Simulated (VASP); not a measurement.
These are PBEsol GGA with spin-orbit coupling, VASP's PBE PAW potentials (set 64) (plane waves; VASP 6.6.1) values and carry that method's errors.

VASP input:

INCAR:
```
LASPH  =  .True.   ! aspherical one-centre terms
LWAVE  =  .False.
GGA_COMPAT  =  .False.
SYSTEM  =  TmTe
LREAL  =  .False.
LSORBIT  =  .True.
ALGO  =  Normal
NELM  =  100
GGA  =  PS
PREC  =  Accurate
LMAXMIX  =  6   ! l cut-off of mixed one-centre charges
SIGMA  =  0.05   ! width (eV)
EDIFF  =  1E-6   ! SCF stop (eV)
ISMEAR  =  0
MAGMOM  =  0 0 0 0 0 0
ENCUT  =  400   ! plane-wave cut-off (eV)
LCHARG  =  .False.
```

File KPOINTS:
```
Automatic mesh
0
Gamma
10 10 10
0 0 0
```

POSCAR:
```
TmTe
1.0
  0.0000000000   2.9963264619   2.9963264619
  2.9963264619   0.0000000000   2.9963264619
  2.9963264619   2.9963264619   0.0000000000
Tm Te
1 1
direct
  0.5000000000   0.5000000000   0.5000000000
  0.0000000000   0.0000000000   0.0000000000
```

File KPOINTS_OPT:
```
k-points along high-symmetry lines
8
Line-mode
Reciprocal
  0.000000   0.000000   0.000000 ! GAMMA
  0.500000   0.000000   0.500000 ! X

  0.500000   0.000000   0.500000 ! X
  0.625000   0.250000   0.625000 ! U

  0.375000   0.375000   0.750000 ! K
  0.000000   0.000000   0.000000 ! GAMMA

  0.000000   0.000000   0.000000 ! GAMMA
  0.500000   0.500000   0.500000 ! L

  0.500000   0.500000   0.500000 ! L
  0.500000   0.250000   0.750000 ! W

  0.500000   0.250000   0.750000 ! W
  0.500000   0.000000   0.500000 ! X
```

POTCAR, in this order: Tm_3 Te (PBE.64 set). Program: vasp_ncl.

Output

File OSZICAR:
```
       N       E                     dE             d eps       ncg     rms          rms(c)
DAV:   1     0.844096021524E+02    0.84410E+02   -0.52134E+03  2100   0.101E+03
DAV:   2    -0.250467233764E+01   -0.86914E+02   -0.83451E+02  2442   0.376E+02
DAV:   3    -0.109056440786E+02   -0.84010E+01   -0.78970E+01  3312   0.735E+01
DAV:   4    -0.112660821936E+02   -0.36044E+00   -0.35381E+00  3314   0.153E+01
DAV:   5    -0.112752261291E+02   -0.91439E-02   -0.89153E-02  3234   0.231E+00    0.197E+01
DAV:   6    -0.112507470410E+02    0.24479E-01   -0.99240E-02  3124   0.286E+00    0.120E+01
DAV:   7    -0.112629233223E+02   -0.12176E-01   -0.47251E-02  3298   0.222E+00    0.497E+00
DAV:   8    -0.112641136656E+02   -0.11903E-02   -0.17303E-03  3012   0.429E-01    0.279E-01
DAV:   9    -0.112629991328E+02    0.11145E-02   -0.52137E-03  3010   0.611E-01    0.942E-02
DAV:  10    -0.112630134716E+02   -0.14339E-04   -0.29895E-04  2946   0.180E-01    0.353E-02
DAV:  11    -0.112630137355E+02   -0.26399E-06   -0.10609E-05  3400   0.345E-02    0.177E-02
DAV:  12    -0.112630131509E+02    0.58459E-06   -0.43547E-07  1924   0.825E-03
   1 F= -.11263013E+02 E0= -.11262402E+02  d E =-.122194E-02  mag=     0.0000     0.0000    -0.0000
       N       E                     dE             ncg
       N       E                     dE             ncg
```

OUTCAR:
```
------------------------ aborting loop because EDIFF is reached ----------------------------------------
  FORCE on cell =-STRESS in cart. coord.  units (eV):
  Direction    XX          YY          ZZ          XY          YZ          ZX
  --------------------------------------------------------------------------------------
  Total       -0.0064961     -0.0064961     -0.0064961      0.0000000     -0.0000000      0.0000000
  in kB       -0.1934487     -0.1934487     -0.1934487      0.0000000     -0.0000000      0.0000000
  external PRESSURE =      -0.1934487 kB  Pullay stress =       0.0000000 kB
  volume of cell :       53.80
      direct lattice vectors                 reciprocal lattice vectors
     0.000000000  2.996326462  2.996326462    -0.166871002  0.166871002  0.166871002
     2.996326462  0.000000000  2.996326462     0.166871002 -0.166871002  0.166871002
     2.996326462  2.996326462  0.000000000     0.166871002  0.166871002 -0.166871002
  FREE ENERGIE OF THE ION-ELECTRON SYSTEM (eV)
  ---------------------------------------------------
  free  energy   TOTEN  =       -11.2630131509 eV

  energy  without entropy=      -11.2617912104  energy(sigma->0) =      -11.26240218

 Ion:    1  E_soc:     -0.5845329

 Ion:    2  E_soc:     -0.1827677
```
(Selected blocks of OUTCAR.)

The 4f electrons are frozen in the core of the lanthanide potential, so 4f levels, which can set the real gap, and their magnetism are missing.

The structure comes from a computed database's TmTe entry (Fm-3m); how it stands against other phases isn't given here. It was relaxed first.
